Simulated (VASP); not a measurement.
Level of theory: PBE GGA, VASP's PBE PAW potentials (set 64) (plane waves; VASP 6.6.1).

VASP input:

POSCAR:
```
AlFe
1
    2.7886000000     0.0000000000     0.0000000000
    0.0000000000     2.7886000000     0.0000000000
    0.0000000000     0.0000000000     2.7886000000
Al Fe
1 1
Direct
  0.0028710000  -0.0019520000   0.0025620000
  0.4971290000   0.5019520000   0.4974380000
```

**INCAR**
```
ALGO = Normal   # blocked Davidson
LWAVE = .FALSE.
LREAL = .FALSE.   # projection in real space or not
LORBIT = 11   # lm-projected
GGA = PE   # PBE
ISIF = 2   # forces and stress, cell fixed
SYSTEM = AlFe
LMAXMIX = 4
LCHARG = .FALSE.
ISPIN = 2   # spin-polarised
NELM = 100   # most electronic steps
PREC = Accurate
ISMEAR = 0   # Gaussian
LASPH = .TRUE.   # aspherical one-centre terms
ENCUT = 300   # plane-wave cut-off (eV)
SIGMA = 0.136   # width (eV)
EDIFF = 1E-6   # SCF stop (eV)
```

### KPOINTS
```
K-points
0
gamma
 7 7 7
0 0 0
```

POTCAR, in this order: Al Fe (PBE.64 set). Program: vasp_std. The INCAR's line for the spin-polarised start is left out here.

At this cut-off the stress carries a Pulay error, which pulls relaxed volumes low. The run has a spin-polarised start.

Task: Predict the energy per atom (σ→0), cell moment, pressure, largest force, band gap (on the k-mesh).

Result: 
The energy per atom (σ→0) is -604.4 kJ/mol-atom and the cell moment is 0.53 μB. The band gap (on the k-mesh) is none (metal, semimetal or under 0.01 eV). The pressure is 19.33 GPa and the largest force is 0.00504 Ha/bohr.

### OSZICAR
```
...
DAV:   8    -0.125438014192E+02    0.19016E-01   -0.31341E-01  8919   0.599E+00    0.181E+00
DAV:   9    -0.125399915254E+02    0.38099E-02   -0.33158E-02  9690   0.183E+00    0.102E+00
DAV:  10    -0.125384450454E+02    0.15465E-02   -0.89493E-03  9614   0.100E+00    0.272E-01
DAV:  11    -0.125385531996E+02   -0.10815E-03   -0.36838E-04  8386   0.213E-01    0.140E-01
DAV:  12    -0.125385711127E+02   -0.17913E-04   -0.47541E-05  9658   0.879E-02    0.463E-02
DAV:  13    -0.125385716348E+02   -0.52210E-06   -0.31085E-05  9002   0.667E-02    0.130E-02
DAV:  14    -0.125385717687E+02   -0.13388E-06   -0.22451E-06  5749   0.165E-02
   1 F= -.12538572E+02 E0= -.12528564E+02  d E =-.200146E-01  mag=     0.5311
```

The structure comes from a computed database's AlFe entry (B2, the CsCl type, Pm-3m before the atoms were displaced); how it stands against other phases isn't given here. The cell was not relaxed at this level, atoms are displaced from their ideal sites, and the lattice was scaled by 0.98 before the run, which makes the volume 5.9 % smaller and accounts for much of the pressure. The k-mesh is coarse (spacing up to 0.32 per Å, 2π included), so the numbers may not be converged in it.
